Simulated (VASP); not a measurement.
These are r2SCAN+rVV10, VASP's PBE PAW potentials (set 64) (plane waves; VASP) values and carry that method's errors.

A VASP calculation is set up with these files.

**POSCAR**
```
Mg2Si
1
   -0.0000000000     3.1606069700     3.1606069700
    3.1606069700    -0.0000000000     3.1606069700
    3.1606069700     3.1606069700     0.0000000000
Mg Si
2 1
Direct
  0.2500000000   0.2500000000   0.2500000000
  0.7500000000   0.7500000000   0.7500000000
  1.0000000000   0.0000000000   1.0000000000
```

**INCAR**
```
! general
SYSTEM   = Mg2Si
PREC     = Accurate
ENCUT    = 520
LREAL    = .FALSE.
LASPH    = .TRUE.

! electronic loop
EDIFF    = 1E-6
NELM     = 100
ALGO     = Normal
LMIXTAU  = .TRUE.

! smearing
ISMEAR   = 0
SIGMA    = 0.05

! functional
METAGGA  = R2SCAN
LUSE_VDW = .TRUE.
BPARAM   = 11.95
CPARAM   = 0.0093

! ions
IBRION   = 2
NSW      = 60
ISIF     = 3
EDIFFG   = -0.02

! output
LWAVE    = .FALSE.
LCHARG   = .FALSE.
```

### KPOINTS
```
Automatic mesh
0
Gamma
6 6 6
0 0 0
```

POTCAR, in this order: Mg Si (PBE.64 set). Program: vasp_std.

The run wrote:

OSZICAR:
```
       N       E                     dE             d eps       ncg     rms          rms(c)
DAV:   1    -0.258389623135E+01   -0.25839E+01   -0.29508E+03   256   0.758E+02
DAV:   2    -0.179208392829E+02   -0.15337E+02   -0.14195E+02   352   0.680E+01
DAV:   3    -0.183998330392E+02   -0.47899E+00   -0.47899E+00   344   0.124E+01
DAV:   4    -0.184040024012E+02   -0.41694E-02   -0.41694E-02   408   0.115E+00
DAV:   5    -0.184040054852E+02   -0.30840E-05   -0.30840E-05   320   0.337E-02    0.423E+00
DAV:   6    -0.174107709088E+02    0.99323E+00   -0.10793E+00   328   0.567E+00    0.291E+00
DAV:   7    -0.173164377176E+02    0.94333E-01   -0.65076E-01   320   0.366E+00    0.129E+00
DAV:   8    -0.173171633629E+02   -0.72565E-03   -0.23672E-01   256   0.296E+00    0.629E-01
DAV:   9    -0.173444518628E+02   -0.27288E-01   -0.51126E-02   272   0.155E+00    0.154E-01
DAV:  10    -0.173460736581E+02   -0.16218E-02   -0.39028E-03   264   0.551E-01    0.595E-02
DAV:  11    -0.173453799673E+02    0.69369E-03   -0.21488E-04   328   0.162E-01    0.439E-02
DAV:  12    -0.173463884161E+02   -0.10084E-02   -0.67751E-04   256   0.249E-01    0.115E-02
DAV:  13    -0.173464127087E+02   -0.24293E-04   -0.10643E-04   312   0.774E-02    0.787E-03
DAV:  14    -0.173464101747E+02    0.25340E-05   -0.67148E-06   312   0.316E-02    0.452E-03
DAV:  15    -0.173464119478E+02   -0.17731E-05   -0.57752E-06   288   0.307E-02    0.313E-03
DAV:  16    -0.173464131792E+02   -0.12314E-05   -0.40328E-07   216   0.778E-03    0.219E-03
DAV:  17    -0.173464139992E+02   -0.82003E-06   -0.12223E-06   280   0.111E-02
   1 F= -.17346414E+02 E0= -.17346414E+02  d E =-.173464E+02
```

**OUTCAR**
```
------------------------ aborting loop because EDIFF is reached ----------------------------------------
  FORCE on cell =-STRESS in cart. coord.  units (eV):
  Direction    XX          YY          ZZ          XY          YZ          ZX
  --------------------------------------------------------------------------------------
  Total       -0.0357750     -0.0357750     -0.0357750     -0.0000000      0.0000000     -0.0000000
  in kB       -0.9077137     -0.9077137     -0.9077137     -0.0000000      0.0000000     -0.0000000
  external PRESSURE =      -0.9077137 kB  Pullay stress =       0.0000000 kB
  volume of cell :       63.15
      direct lattice vectors                 reciprocal lattice vectors
     0.000000000  3.160606970  3.160606970    -0.158197462  0.158197462  0.158197462
     3.160606970  0.000000000  3.160606970     0.158197462 -0.158197462  0.158197462
     3.160606970  3.160606970  0.000000000     0.158197462  0.158197462 -0.158197462
 POSITION                                       TOTAL-FORCE (eV/Angst)
 -----------------------------------------------------------------------------------
      1.58030      1.58030      1.58030        -0.000000     -0.000000     -0.000000
      4.74091      4.74091      4.74091         0.000000      0.000000      0.000000
      0.00000      0.00000      0.00000        -0.000000      0.000000     -0.000000
 -----------------------------------------------------------------------------------
    total drift:                               -0.000000     -0.000000     -0.000000
  FREE ENERGIE OF THE ION-ELECTRON SYSTEM (eV)
  ---------------------------------------------------
  free  energy   TOTEN  =       -17.3464139992 eV

  energy  without entropy=      -17.3464139992  energy(sigma->0) =      -17.34641400

 reached required accuracy - stopping structural energy minimisation
```
(Selected blocks of OUTCAR.)

The compound is Mg2Si in the antifluorite structure. It was relaxed first.
